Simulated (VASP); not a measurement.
# HCl in VASP: further runs, part 2 of 3

VASP 6.6.1.

## 4. Single point, r2SCAN

Input file POSCAR:

```
HCl
1.0
    6.7386640000      0.0000000000      0.0000000000
    0.0000000000      6.7386640000      0.0000000000
    0.0000000000      0.0000000000      6.7386640000
Cl H
6 6
Direct
    0.0375445341      0.8204148478      0.0945439630
    0.8417840688      0.1982737231      0.5413832772
    0.5547983992      0.5321974801      0.2079492315
    0.1825732816      0.3921103649      0.8251487238
    0.2722794904      0.9195739690      0.5694007002
    0.5279533154      1.0599133597     -0.0188909849
    0.0887267862      0.6451723962      0.0311189280
    1.0048430965      0.0939948928      0.5375249456
    0.5870006280      0.7255592503      0.2158884907
    0.0422042114      0.4171598406      0.6900329205
    0.3457361875      1.0016970723      0.7289575500
    0.3617037442      1.0939853953      0.0616294268
```

Input file INCAR.step1:

```
ALGO = Normal
EDIFF = 1E-4
ENCUT = 520
GGA = PE
ISMEAR = -1
LASPH = T
LCHARG = F
LREAL = F
LWAVE = T
NBANDS = 36
NELM = 100
PREC = Accurate
SIGMA = 0.02
```

Input file INCAR.step2:

```
ALGO = Normal
EDIFF = 1E-6
ENCUT = 520
ISIF = 2
ISMEAR = -1
ISTART = 1
LASPH = T
LCHARG = F
LMIXTAU = T
LREAL = F
LWAVE = F
METAGGA = R2SCAN
NBANDS = 36
NELM = 100
PREC = Accurate
SIGMA = 0.02
```

Input file KPOINTS:

```
k-points
0
Gamma
  1 1 1
```

Potentials or basis: VASP PAW PBE potentials, release 64 (Cl, H).

Launch:

```sh
$ cat potpaw_PBE.64/Cl/POTCAR potpaw_PBE.64/H/POTCAR > POTCAR
$ cp INCAR.step1 INCAR
$ mpirun -np 1 vasp_gam > vasp.out
$ cp INCAR.step2 INCAR
$ mpirun -np 1 vasp_gam > vasp.out
```

OUTCAR:

```text
EDIFF = 1E-6
   ENCUT = 520
   ISIF = 2
   ISMEAR = -1
   ISTART = 1
   LASPH = T
   LREAL = F
   METAGGA = R2SCAN
   NELM = 100
   PREC = Accurate

 ion  position               nearest neighbor table
   1  0.038  0.820  0.095-   7 1.30
   2  0.842  0.198  0.541-   8 1.30
   3  0.555  0.532  0.208-   9 1.32
   4  0.183  0.392  0.825-  10 1.32
   5  0.272  0.920  0.569-  11 1.31
   6  0.528  0.060  0.981-  12 1.27
   7  0.089  0.645  0.031-   1 1.30
   8  0.005  0.094  0.538-   2 1.30
   9  0.587  0.726  0.216-   3 1.32
  10  0.042  0.417  0.690-   4 1.32
  11  0.346  0.002  0.729-   5 1.31
  12  0.362  0.094  0.062-   6 1.27

  LATTYP: Found a simple cubic cell.
 ALAT       =     6.7386640000

  Lattice vectors:

 A1 = (   6.7386640000,   0.0000000000,   0.0000000000)
 A2 = (   0.0000000000,   6.7386640000,   0.0000000000)
 A3 = (   0.0000000000,   0.0000000000,   6.7386640000)

Analysis of symmetry for initial positions (statically):
=====================================================================
 Subroutine PRICEL returns:
 Original cell was already a primitive cell.

 Routine SETGRP: Setting up the symmetry group for a
 simple cubic supercell.

 Subroutine GETGRP returns: Found  1 space group operations
 (whereof  1 operations were pure point group operations)
 out of a pool of 48 trial point group operations.

The static configuration has the point symmetry C_1 .

Analysis of symmetry for dynamics (positions and initial velocities):
=====================================================================
 Subroutine PRICEL returns:
 Original cell was already a primitive cell.

 Routine SETGRP: Setting up the symmetry group for a
 simple cubic supercell.

 Subroutine GETGRP returns: Found  1 space group operations
 (whereof  1 operations were pure point group operations)
 out of a pool of 48 trial point group operations.

The dynamic configuration has the point symmetry C_1 .

 Subroutine INISYM returns: Found  1 space group operations
 (whereof  1 operations are pure point group operations),
 and found     1 'primitive' translations

----------------------------------------------------------------------------------------

                                     Primitive cell

  volume of cell :     306.0000

  direct lattice vectors                    reciprocal lattice vectors
     6.738664000  0.000000000  0.000000000     0.148397368  0.000000000  0.000000000
     0.000000000  6.738664000  0.000000000     0.000000000  0.148397368  0.000000000
     0.000000000  0.000000000  6.738664000     0.000000000  0.000000000  0.148397368

  length of vectors
     6.738664000  6.738664000  6.738664000     0.148397368  0.148397368  0.148397368

  position of ions in fractional coordinates (direct lattice)
     0.037544534  0.820414848  0.094543963
     0.841784069  0.198273723  0.541383277
     0.554798399  0.532197480  0.207949232
     0.182573282  0.392110365  0.825148724
     0.272279490  0.919573969  0.569400700
     0.527953315  0.059913360  0.981109015
     0.088726786  0.645172396  0.031118928
     0.004843096  0.093994893  0.537524946
     0.587000628  0.725559250  0.215888491
     0.042204211  0.417159841  0.690032921
     0.345736188  0.001697072  0.728957550
     0.361703744  0.093985395  0.061629427

  ion indices of the primitive-cell ions
   primitive index   ion index
                 1           1
                 2           2
                 3           3
                 4           4
                 5           5
                 6           6
                 7           7
                 8           8
                 9           9
                10          10
                11          11
                12          12

----------------------------------------------------------------------------------------

 KPOINTS: k-points

Automatic generation of k-mesh.
 Grid dimensions read from file:
 generate k-points for:    1    1    1

 Generating k-lattice:

  Cartesian coordinates                     Fractional coordinates (reciprocal lattice)
     0.148397368  0.000000000  0.000000000     1.000000000  0.000000000  0.000000000
     0.000000000  0.148397368  0.000000000     0.000000000  1.000000000  0.000000000
     0.000000000  0.000000000  0.148397368     0.000000000  0.000000000  1.000000000

  Length of vectors
     0.148397368  0.148397368  0.148397368

  Shift w.r.t. Gamma in fractional coordinates (k-lattice)
     0.000000000  0.000000000  0.000000000

 Subroutine IBZKPT returns following result:
 ===========================================

 Found      1 irreducible k-points:

 Following reciprocal coordinates:
            Coordinates               Weight
  0.000000  0.000000  0.000000      1.000000
   k-points           NKPTS =      1   k-points in BZ     NKDIM =      1   number of bands    NBANDS=     36
   number of dos      NEDOS =    301   number of ions     NIONS =     12
   total plane-waves  NPLWV = 125000
   dimension x,y,z NGX =    50 NGY =   50 NGZ =   50
   dimension x,y,z NGXF=   100 NGYF=  100 NGZF=  100
   ions per type =               6   6
   NGX,Y,Z   is equivalent  to a cutoff of  12.34, 12.34, 12.34 a.u.
   NGXF,Y,Z  is equivalent  to a cutoff of  24.67, 24.67, 24.67 a.u.
 SYSTEM =  unknown system
   PREC   = accura    normal or accurate (medium, high low for compatibility)
   ISTART =      1    job   : 0-new  1-cont  2-samecut
   ICHARG =      0    charge: 1-file 2-atom 10-const
   ISPIN  =      1    spin polarized calculation?
   LNONCOLLINEAR =      F non collinear calculations
   LSORBIT =      F    spin-orbit coupling
   LASPH  =      T    aspherical Exc in radial PAW
   ENCUT  =  520.0 eV  38.22 Ry    6.18 a.u.  12.53 12.53 12.53*2*pi/ulx,y,z
   NELM   =    100;   NELMIN=  2; NELMDL=  0     # of ELM steps
   EDIFF  = 0.1E-05   stopping-criterion for ELM
   LREAL  =      F    real-space projection
   EDIFFG = 0.1E-04   stopping-criterion for IOM
   NSW    =      0    number of steps for IOM
   IBRION =     -1    ionic relax: 0-MD 1-quasi-New 2-CG
   NFREE  =      0    steps in history (QN), initial steepest desc. (CG)
   ISIF   =      2    stress and relaxation
   ISYM   =      2    0-nonsym 1-usesym 2-fastsym
   POTIM  = 0.5000    time-step for ionic-motion
   TEBEG  =    0.0;   TEEND  =   0.0 temperature during run
   PSTRESS=    0.0 pullay stress
   NELECT =      48.0000    total number of electrons
   NUPDOWN=      -1.0000    fix difference up-down
   EMIN   =  10.00;   EMAX   =-10.00  energy-range for DOS
   EFERMI =   0.00;   METHOD = LEGACY
   ISMEAR =    -1;   SIGMA  =   0.02  broadening in eV -4-tet -1-fermi 0-gaus
   EFERMI_NEDOS =   21; number of points for ismear=-14 and -15
   IALGO  =     38    algorithm
   IMIX   =      4    mixing-type and parameters
     AMIX     =   0.40;   BMIX     =  1.00
     AMIX_MAG =   1.60;   BMIX_MAG =  1.00
  volume/ion in A,a.u.               =      25.50       172.08
  Fermi-wavevector in a.u.,A,eV,Ry     =   0.882907  1.668452 10.606069  0.779524
  Thomas-Fermi vector in A             =   2.003601
   LORBIT       =      0    0 simple, 1 ext, 2 COOP (PROOUT), +10 PAW based schemes
   METAGGA = R2SCAN    functional components
   LHFCALC =     F    Hartree Fock is set to
   AEXX    =    0.0000 exact exchange contribution
   IVDW    =     0    specifies the selected vdW correction
   LEPSILON=     F    determine dielectric tensor
   LRPA    =     F    only Hartree local field effects (RPA)
 non-spin polarized calculation
  energy-cutoff  :      520.00
  volume of cell :      306.00
 maximum number of plane-waves:      4109
 NGX is ok and might be reduce to    50
   NGX = 25   NGY = 25   NGZ = 25

 number of electron      48.0000003 magnetization

 Free energy of the ion-electron system (eV)
  ---------------------------------------------------
  ext. energy  EPLUGINS =         0.00000000
  ---------------------------------------------------
  free energy    TOTEN  =       -63.33691035 eV

  energy without entropy =      -63.33691035  energy(sigma->0) =      -63.33691035

 E-fermi :  -3.5438     XC(G=0):  -6.2303

 val. band max:       -4.0383186768   @ k =   0.0000   0.0000   0.0000
 cond. band min:       2.1226596964   @ k =   0.0000   0.0000   0.0000
 fundamental gap:      6.1609783732
 Fermi energy:        -3.5438343635

 k-point     1 :       0.0000    0.0000    0.0000
  band No.  band energies     occupation
      1     -19.0859      2.00000
      2     -18.6092      2.00000
      3     -18.3280      2.00000
      4     -18.1580      2.00000
      5     -18.0305      2.00000
      6     -17.8917      2.00000
[... 28 lines left out ...]
     35       6.5912      0.00000
     36       6.8583      0.00000

------------------------ aborting loop because EDIFF is reached ----------------------------------------

  FORCE on cell =-STRESS in cart. coord.  units (eV):
  Direction    XX          YY          ZZ          XY          YZ          ZX
  --------------------------------------------------------------------------------------
  -------------------------------------------------------------------------------------
  Total        0.5284530     -1.1980716      0.3019873     -0.1937459      0.3838846      0.0320998
  in kB        2.7669134     -6.2729520      1.5811672     -1.0144292      2.0099712      0.1680706
  external PRESSURE =      -0.6416238 kB  Pullay stress =       0.0000000 kB

 VOLUME and BASIS-vectors are now :
 -----------------------------------------------------------------------------
  energy-cutoff  :      520.00
  volume of cell :      306.00
      direct lattice vectors                 reciprocal lattice vectors
     6.738664000  0.000000000  0.000000000     0.148397368  0.000000000  0.000000000
     0.000000000  6.738664000  0.000000000     0.000000000  0.148397368  0.000000000
     0.000000000  0.000000000  6.738664000     0.000000000  0.000000000  0.148397368

 POSITION                                       TOTAL-FORCE (eV/Angst)
 -----------------------------------------------------------------------------------
      0.25300      5.52850      0.63710        -0.022517     -0.164190      0.017513
      5.67250      1.33610      3.64820        -0.173426     -0.071463     -0.319166
      3.73860      3.58630      1.40130         0.214531      1.172888      0.140514
      1.23030      2.64230      5.56040        -0.345401      0.438468     -0.377949
      1.83480      6.19670      3.83700         0.052179     -0.036337     -0.054663
      3.55770      0.40374      6.61136         0.597544     -0.058982     -0.098275
      0.59790      4.34760      0.20970        -0.027514      0.282720      0.015500
      0.03264      0.63340      3.62220        -0.111446      0.016839      0.091395
      3.95560      4.88930      1.45480        -0.210578     -1.161051     -0.042962
      0.28440      2.81110      4.64990         0.501347     -0.269440      0.624232
      2.32980      0.01144      4.91220        -0.025727     -0.182552     -0.280559
      2.43740      0.63334      0.41530        -0.448991      0.033100      0.284422
 -----------------------------------------------------------------------------------
    total drift:                                0.000458     -0.000852     -0.003695

  FREE ENERGIE OF THE ION-ELECTRON SYSTEM (eV)
  ---------------------------------------------------
  free  energy   TOTEN  =       -63.3369103538 eV

  energy  without entropy=      -63.3369103537  energy(sigma->0) =      -63.33691035
```

It took 55 s on 1 thread of Intel Xeon Platinum 8488C (Sapphire Rapids), shared host; peak memory 0.35 GiB.

What came out:

```
Free energy   : -63.3369 eV
Pressure      : -0.1 GPa
Largest force : 1.201 eV/Å
```

Forces on the atoms (eV/Å):
```
Cl  -0.023 -0.164  0.018
Cl  -0.173 -0.071 -0.319
Cl   0.215  1.173  0.141
Cl  -0.345  0.438 -0.378
Cl   0.052 -0.036 -0.055
Cl   0.598 -0.059 -0.098
H   -0.028  0.283  0.015
H   -0.111  0.017  0.091
H   -0.211 -1.161 -0.043
H    0.501 -0.269  0.624
H   -0.026 -0.183 -0.281
H   -0.449  0.033  0.284
```

Levels at points of the mesh, in eV from the Fermi level:
| k point | band 20 | band 21 | band 22 | band 23 | band 24 | band 25 | band 26 | band 27 | band 28 | band 29 |
| --- | --- | --- | --- | --- | --- | --- | --- | --- | --- | --- |
| (0.00, 0.00, 0.00) | -0.97 | -0.85 | -0.82 | -0.61 | -0.49 | 5.67 | 6.90 | 7.17 | 7.53 | 7.60 |

Caveat: the k points lie up to 0.93 Å⁻¹ apart, too coarse for converged energies, forces and pressures; the PAW data sets were made with another functional, which shifts forces and pressure a little.

## 5. Single point, r2SCAN

Input file POSCAR:

```
HCl
1.0
    6.7386640000      0.0000000000      0.0000000000
    0.0000000000      6.7386640000      0.0000000000
    0.0000000000      0.0000000000      6.7386640000
Cl H
6 6
Direct
    0.0431687943      0.8237834681      0.0929857907
    0.8434757988      0.1938811610      0.5526169579
    0.5644590679      0.5241395030      0.1974872171
    0.1816086987      0.3938020949      0.8194799444
    0.2749061238      0.9292791568      0.5718344170
    0.5215870683      1.0661163697     -0.0165314668
    0.0818114689      0.6576674546     -0.0002225961
    0.9749707064      0.0609616387      0.5578850645
    0.5775773952      0.7149636783      0.2504057184
    0.0411357504      0.3005788685      0.7261825193
    0.4022459051      1.0011331623      0.6951526297
    0.3651614029      1.1220324978      0.0709933007
```

Input file INCAR.step1:

```
  ALGO = Normal
  EDIFF = 1E-4
  ENCUT = 520
  GGA = PE
  ISMEAR = -1
  LASPH = True
  LCHARG = False
  LREAL = False
  LWAVE = True
  NBANDS = 36
  NELM = 60
  PREC = Accurate
  SIGMA = 0.02
```

Input file INCAR.step2:

```
  ALGO = Normal
  EDIFF = 1E-6
  ENCUT = 520
  ISIF = 2
  ISMEAR = -1
  ISTART = 1
  LASPH = True
  LCHARG = False
  LMIXTAU = True
  LREAL = False
  LWAVE = False
  METAGGA = R2SCAN
  NBANDS = 36
  NELM = 60
  PREC = Accurate
  SIGMA = 0.02
```

KPOINTS is that of step 4.

Launch:

```sh
$ cat potpaw_PBE.64/Cl/POTCAR potpaw_PBE.64/H/POTCAR > POTCAR
$ cp INCAR.step1 INCAR
$ mpirun -np 1 vasp_gam > vasp.out
$ cp INCAR.step2 INCAR
$ mpirun -np 1 vasp_gam > vasp.out
```

Wall time 54 s (1 thread of Intel Xeon Platinum 8488C (Sapphire Rapids), shared host); peak memory 0.34 GiB.

It converged, with:

| Item | Value |
| --- | --- |
| Free energy | -63.2052 eV |
| Pressure | 0.7 GPa |
| Largest force | 1.630 eV/Å |

Forces in eV/Å, atoms in the order of the input:
```
Cl  -0.019 -0.305 -0.150
Cl  -1.239  0.496 -0.390
Cl   0.138  1.546  0.499
Cl   0.515  0.393  0.421
Cl   0.071 -0.447 -0.568
Cl   0.876 -0.206  0.051
H   -0.103  0.371  0.194
H    0.722 -0.763 -0.004
H   -0.140 -1.512 -0.421
H   -0.242  0.175 -0.014
H   -0.087  0.131  0.284
H   -0.493  0.122  0.099
```

Stress tensor (GPa, compression positive):
```
 1.60 -0.28  0.67
-0.28 -0.15  0.10
 0.67  0.10  0.59
```

Levels at points of the mesh, in eV from the Fermi level:
```
           k point  band 22  band 23  band 24  band 25  band 26  band 27
(0.00, 0.00, 0.00)    -0.70    -0.65    -0.48     5.71     6.90     7.18
```

Caveat: the k points lie up to 0.93 Å⁻¹ apart, too coarse for converged energies, forces and pressures; the PAW data sets were made with another functional, which shifts forces and pressure a little.

(Continued in part 3 of 3.)
